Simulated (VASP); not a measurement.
# GaBiH2 in VASP: notebook

One slab, GaBiH2, is run at these levels: PBE+D3(BJ); tasks: single point.

Everything below comes from runs of VASP 6.6.1. Logs are shortened: lines on timing, memory, paths and dates and some standing lists are left out, and cuts for length are marked.

### 1 Starting point

The cell holds a slab with vacuum, 4 atoms: a = 4.477 Å, b = 4.477 Å, c = 32.000 Å, α = 90.00°, β = 90.00°, γ = 120.00°.

The cell was built by a generator and needn't be a form met in nature.

### 2 Single point, PBE+D3(BJ)

INCAR

```
ALGO = Fast ; DIPOL = 0.5 0.5 0.498
EDIFF = 1E-7 ; ENCUT = 520
GGA = PE ; IDIPOL = 3
ISIF = 2 ; ISMEAR = 0
IVDW = 12 ; LASPH = True
LCHARG = True ; LDIPOL = True
LELF = True ; LREAL = False
LVACPOTAV = True ; LVHAR = True
LWAVE = False ; NBANDS = 23
NELM = 100 ; PREC = Accurate
SIGMA = 0.02
```

KPOINTS

```
k-points
0
Gamma
  9 9 1
```

POSCAR

```
GaBiH2
1.0
    4.4770000000      0.0000000000      0.0000000000
   -2.2385000000      3.8771957327      0.0000000000
    0.0000000000      0.0000000000     32.0000000000
Ga Bi H
1 1 2
Direct
    0.3333333333      0.6666666667      0.5127074430
    0.6666666667      0.3333333333      0.4867742811
    0.3333333333      0.6666666667      0.5626938621
    0.6666666667      0.3333333333      0.4298188621
```

Potentials or basis: VASP PAW PBE potentials, release 64 (Ga_d, Bi_d, H).

Started as:

```
$ cat potpaw_PBE.64/Ga_d/POTCAR potpaw_PBE.64/Bi_d/POTCAR potpaw_PBE.64/H/POTCAR > POTCAR
$ mpirun -np 1 vasp_std > vasp.out
```

OUTCAR:

```text
EDIFF = 1E-7
   ENCUT = 520
   GGA = PE
   ISIF = 2
   ISMEAR = 0
   IVDW = 12
   LASPH = True
   LREAL = False
   NELM = 100
   PREC = Accurate
 IVDW          = 12

 ion  position               nearest neighbor table
   1  0.333  0.667  0.513-   3 1.60   2 2.71   2 2.71   2 2.71
   2  0.667  0.333  0.487-   4 1.82   1 2.71   1 2.71   1 2.71
   3  0.333  0.667  0.563-   1 1.60
   4  0.667  0.333  0.430-   2 1.82

  LATTYP: Found a hexagonal cell.
 ALAT       =     4.4770000000
 C/A-ratio  =     7.1476435113

  Lattice vectors:

 A1 = (   4.4770000000,   0.0000000000,   0.0000000000)
 A2 = (  -2.2385000000,   3.8771957327,   0.0000000000)
 A3 = (   0.0000000000,   0.0000000000,  32.0000000000)

Analysis of symmetry for initial positions (statically):
=====================================================================
 Subroutine PRICEL returns:
 Original cell was already a primitive cell.

 Routine SETGRP: Setting up the symmetry group for a
 hexagonal supercell.

 Subroutine GETGRP returns: Found  6 space group operations
 (whereof  6 operations were pure point group operations)
 out of a pool of 24 trial point group operations.

The static configuration has the point symmetry C_3v.

Analysis of symmetry for dynamics (positions and initial velocities):
=====================================================================
 Subroutine PRICEL returns:
 Original cell was already a primitive cell.

 Routine SETGRP: Setting up the symmetry group for a
 hexagonal supercell.

 Subroutine GETGRP returns: Found  6 space group operations
 (whereof  6 operations were pure point group operations)
 out of a pool of 24 trial point group operations.

The dynamic configuration has the point symmetry C_3v.

 Subroutine INISYM returns: Found  6 space group operations
 (whereof  6 operations are pure point group operations),
 and found     1 'primitive' translations

----------------------------------------------------------------------------------------

                                     Primitive cell

  volume of cell :     555.4626

  direct lattice vectors                    reciprocal lattice vectors
     4.477000000  0.000000000  0.000000000     0.223363860  0.128959185  0.000000000
    -2.238500000  3.877195733  0.000000000     0.000000000  0.257918369  0.000000000
     0.000000000  0.000000000 32.000000000     0.000000000  0.000000000  0.031250000

  length of vectors
     4.477000000  4.477000000 32.000000000     0.257918369  0.257918369  0.031250000

[... 81 lines left out ...]
   PSTRESS=    0.0 pullay stress
   NELECT =      30.0000    total number of electrons
   NUPDOWN=      -1.0000    fix difference up-down
   EMIN   =  10.00;   EMAX   =-10.00  energy-range for DOS
   EFERMI =   0.00;   METHOD = LEGACY
   ISMEAR =     0;   SIGMA  =   0.02  broadening in eV -4-tet -1-fermi 0-gaus
   EFERMI_NEDOS =   21; number of points for ismear=-14 and -15
   IALGO  =     68    algorithm
   IMIX   =      4    mixing-type and parameters
     AMIX     =   0.40;   BMIX     =  1.00
     AMIX_MAG =   1.60;   BMIX_MAG =  1.00
  volume/ion in A,a.u.               =     138.87       937.11
  Fermi-wavevector in a.u.,A,eV,Ry     =   0.618819  1.169398  5.210174  0.382937
  Thomas-Fermi vector in A             =   1.677396
   LORBIT       =      0    0 simple, 1 ext, 2 COOP (PROOUT), +10 PAW based schemes
   GGA     = PE    functional components
   LHFCALC =     F    Hartree Fock is set to
   AEXX    =    0.0000 exact exchange contribution
   IVDW    =    12    specifies the selected vdW correction
   LEPSILON=     F    determine dielectric tensor
   LRPA    =     F    only Hartree local field effects (RPA)
 non-spin polarized calculation
 RMM-DIIS sequential band-by-band and
 Gauss-broadening in eV      SIGMA  =   0.02
  energy-cutoff  :      520.00
  volume of cell :      555.46
 maximum number of plane-waves:     15023
 NGX is ok and might be reduce to    36
   NGX = 17   NGY = 17   NGZ =119

 dipolmoment           0.000000      0.000000     -0.000003 electrons x Angstroem

 number of electron      30.0000008 magnetization

 dipolmoment           0.000000      0.000000      0.047972 electrons x Angstroem

 Free energy of the ion-electron system (eV)
  ---------------------------------------------------
  ext. energy  EPLUGINS =         0.00000000
  ---------------------------------------------------
  free energy    TOTEN  =       -12.55051293 eV

  energy without entropy =      -12.55051293  energy(sigma->0) =      -12.55051293

 E-fermi :  -3.7446     XC(G=0):  -1.5878

 val. band max:       -3.8813583781   @ k =   0.0000   0.0000   0.0000
 cond. band min:      -3.4984385003   @ k =   0.0000   0.0000   0.0000
 fundamental gap:      0.3829198778
 Fermi energy:        -3.7445783754

 k-point     1 :       0.0000    0.0000    0.0000
  band No.  band energies     occupation
      1     -26.1661      2.00000
      2     -26.1048      2.00000
      3     -26.1048      2.00000
      4     -26.0713      2.00000
      5     -26.0713      2.00000
      6     -18.3712      2.00000
[... 301 lines left out ...]
     22       3.2994      0.00000
     23       3.3869      0.00000

------------------------ aborting loop because EDIFF is reached ----------------------------------------

 vacuum level on the upper side and lower side of the slab       (xc-potential included)         0.036        -0.277

 Edisp (eV)   -0.36280

 E8    (eV) :    -0.1722

  FORCE on cell =-STRESS in cart. coord.  units (eV):
  Direction    XX          YY          ZZ          XY          YZ          ZX
  --------------------------------------------------------------------------------------
  -------------------------------------------------------------------------------------
  Total       0.64055     0.64055    -1.22920     0.00000     0.00000     0.00000
  in kB       1.84760     1.84760    -3.54551     0.00000     0.00000     0.00000
  external pressure =        0.05 kB  Pullay stress =        0.00 kB

 VOLUME and BASIS-vectors are now :
 -----------------------------------------------------------------------------
  energy-cutoff  :      520.00
  volume of cell :      555.46
      direct lattice vectors                 reciprocal lattice vectors
     4.477000000  0.000000000  0.000000000     0.223363860  0.128959185  0.000000000
    -2.238500000  3.877195733  0.000000000     0.000000000  0.257918369  0.000000000
     0.000000000  0.000000000 32.000000000     0.000000000  0.000000000  0.031250000

 POSITION                                       TOTAL-FORCE (eV/Angst)
 -----------------------------------------------------------------------------------
     -0.00000      2.58480     16.40664        -0.000000      0.000000      0.405042
      2.23850      1.29240     15.57678         0.000000     -0.000000     -0.398406
     -0.00000      2.58480     18.00620        -0.000000     -0.000000     -0.361938
      2.23850      1.29240     13.75420        -0.000000     -0.000000      0.355303
 -----------------------------------------------------------------------------------
    total drift:                                0.000001     -0.000001     -0.000033

  FREE ENERGIE OF THE ION-ELECTRON SYSTEM (eV)
  ---------------------------------------------------
  free  energy   TOTEN  =       -12.9133112500 eV

  energy  without entropy=      -12.9133112500  energy(sigma->0) =      -12.91331125

 vacuum level on the upper side and lower side of the slab         1.358         0.857
```

OSZICAR:

```text
N       E                     dE             d eps       ncg     rms          rms(c)
DAV:   1     0.167067321568E+03    0.16707E+03   -0.12546E+04   736   0.941E+02
DAV:   2     0.703305181019E+00   -0.16636E+03   -0.16200E+03   679   0.234E+02
DAV:   3    -0.127156815917E+02   -0.13419E+02   -0.13371E+02   710   0.806E+01
[... 17 lines left out ...]
RMM:  21    -0.125505109858E+02   -0.39768E-05   -0.19274E-07   594   0.264E-03    0.268E-04
RMM:  22    -0.125505120228E+02   -0.10370E-05   -0.79096E-08   561   0.214E-03    0.174E-04
RMM:  23    -0.125505124028E+02   -0.38001E-06   -0.28554E-08   543   0.163E-03    0.479E-05
RMM:  24    -0.125505128873E+02   -0.48445E-06   -0.23684E-08   549   0.141E-03    0.574E-05
RMM:  25    -0.125505129302E+02   -0.42894E-07   -0.11983E-08   530   0.114E-03
   1 F= -.12913311E+02 E0= -.12913311E+02  d E =-.135542E-23
```

stdout:

```text
POSCAR found type information on POSCAR GaBiH
 POSCAR found :  3 types and       4 ions
 scaLAPACK will be used
 LDA part: xc-table for (Slater+PW92), standard interpolation
 POSCAR, INCAR and KPOINTS ok, starting setup
 FFT: planning ... GRIDC
 FFT: planning ... GRID_SOFT
 FFT: planning ... GRID
 WAVECAR not read
 entering main loop
```

It took 6.7 min on 1 thread of Intel Xeon Platinum 8488C (Sapphire Rapids), shared host; peak memory 0.77 GiB.

Results:

```yaml
Free_energy: -12.9133 eV
Largest_force: 0.405 eV/Å
Band_gap_on_the_k_mesh: 0.38 eV, direct
Dispersion_energy_per_atom: -0.091 eV
Ionisation_potential_of_the_upper_face: 5.24 eV
```

Forces on the atoms (eV/Å):
```
Ga   0.000  0.000  0.405
Bi   0.000  0.000 -0.398
H    0.000  0.000 -0.362
H    0.000  0.000  0.355
```

Caveat: spin-orbit coupling is left out, which as a rule narrows the gap of such compounds by several tenths of an eV.

### 3 Single point, PBE+D3(BJ)

This run uses another cell than the first one, of 150.32 Å³/atom, 1.082 times its volume.

INCAR

```
PREC = Accurate ; ENCUT = 520
EDIFF = 1E-7 ; ISMEAR = 0
SIGMA = 0.02 ; LREAL = F
LASPH = T ; NELM = 100
ALGO = Fast ; ISIF = 2
LWAVE = F ; LCHARG = F
LDIPOL = T ; IDIPOL = 3
DIPOL = 0.5 0.5 0.498 ; GGA = PE
IVDW = 12 ; NBANDS = 23
```

KPOINTS

```
regular mesh
0
Gamma
  9 9 1
```

POSCAR

```
GaBiH2
1.0
    4.6580000000      0.0000000000      0.0000000000
   -2.3290000000      4.0339463308      0.0000000000
    0.0000000000      0.0000000000     32.0000000000
Ga Bi H
1 1 2
Direct
    0.3333333333      0.6666666667      0.5124250044
    0.6666666667      0.3333333333      0.4869370732
    0.3333333333      0.6666666667      0.5615532371
    0.6666666667      0.3333333333      0.4309594871
```

Potentials or basis: VASP PAW PBE potentials, release 64 (Ga_d, Bi_d, H).

Started as:

```
$ cat potpaw_PBE.64/Ga_d/POTCAR potpaw_PBE.64/Bi_d/POTCAR potpaw_PBE.64/H/POTCAR > POTCAR
$ mpirun -np 1 vasp_std > vasp.out
```

Run time: 7.1 min. Hardware: 1 thread of Intel Xeon Platinum 8488C (Sapphire Rapids), shared host; peak memory 0.75 GiB.

The run converged. Its results:

* Free energy: -12.9030 eV
* Largest force: 0.191 eV/Å
* Band gap on the k mesh: 0.13 eV, direct
* Dispersion energy per atom: -0.083 eV

Forces in eV/Å, atoms in the order of the input:
```
Ga   0.000  0.000 -0.191
Bi   0.000  0.000  0.188
H    0.000  0.000  0.012
H    0.000  0.000 -0.009
```

Levels at points of the mesh, in eV from the valence-band top:
| k point | band 11 | band 12 | band 13 | band 14 | band 15 | band 16 | band 17 | band 18 | band 19 | band 20 |
| --- | --- | --- | --- | --- | --- | --- | --- | --- | --- | --- |
| (0.00, 0.00, 0.00) | -11.03 | -5.35 | -2.33 | 0.00 | 0.00 | 0.13 | 3.58 | 3.92 | 3.92 | 4.56 |

Caveat: spin-orbit coupling is left out, which as a rule narrows the gap of such compounds by several tenths of an eV. Expect the measured gap to be larger: semilocal functionals such as PBE lack the derivative discontinuity.
